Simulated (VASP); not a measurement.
Data:

```xyz
5
Lattice="3.9597 0.0000 0.0000 0.0000 2.8415 2.8512 0.0000 -2.8415 2.8512" Properties=species:S:1:pos:R:3 pbc="T T T"
K      1.9799     0.0000     2.9217
Nb     0.0000     0.0000     0.0023
O      0.0000     1.4322     1.6009
O      0.0000    -1.4322     1.6009
O      1.9799     0.0000     0.1925
```

These are PBEsol GGA, VASP's PBE PAW potentials (set 64) (plane waves; VASP) values and carry that method's errors. Numerical set-up: 520 eV cut-off, Gaussian smearing of 0.050 eV, potentials K_sv Nb_sv O.

Task: Give the energies of bands 12 to 23 at the high-symmetry points, in eV from the valence-band maximum.

Result: 
| band | Γ | Y | C0 | Z | A0 | T | S | R |
|---|---|---|---|---|---|---|---|---|
| 12 | -2.24 | -5.16 | -5.16 | -5.08 | -5.22 | -5.22 | -5.04 | -5.22 |
| 13 | -2.22 | -4.82 | -4.82 | -2.69 | -5.13 | -5.13 | -2.79 | -4.83 |
| 14 | -2.20 | -4.47 | -4.47 | -2.65 | -4.48 | -4.48 | -2.75 | -4.52 |
| 15 | -1.50 | -3.02 | -3.02 | -2.15 | -3.94 | -3.94 | -2.08 | -2.98 |
| 16 | -1.33 | -2.87 | -2.87 | -2.11 | -3.84 | -3.84 | -2.03 | -2.88 |
| 17 | -1.14 | -1.46 | -1.46 | -2.05 | -3.82 | -3.82 | -2.00 | -1.46 |
| 18 | -1.12 | -1.40 | -1.40 | -1.59 | -0.11 | -0.11 | -1.57 | -1.46 |
| 19 | -0.97 | -1.30 | -1.30 | -1.43 | -0.02 | -0.02 | -1.18 | -1.42 |
| 20 | -0.84 | -0.15 | -0.15 | -1.10 | 0.00 | 0.00 | -0.92 | -0.04 |
| 21 | 1.93 | 4.35 | 4.35 | 2.44 | 5.32 | 5.32 | 2.22 | 4.42 |
| 22 | 2.29 | 4.44 | 4.44 | 4.28 | 5.40 | 5.40 | 4.36 | 4.43 |
| 23 | 2.34 | 5.29 | 5.29 | 4.53 | 5.56 | 5.56 | 4.40 | 5.36 |

The gap is indirect, 1.93 eV, from the valence maximum at A0 to the conduction minimum at Γ.

The structure comes from a computed database's KNbO3 entry (Amm2); how it stands against other phases isn't given here. It was relaxed first.
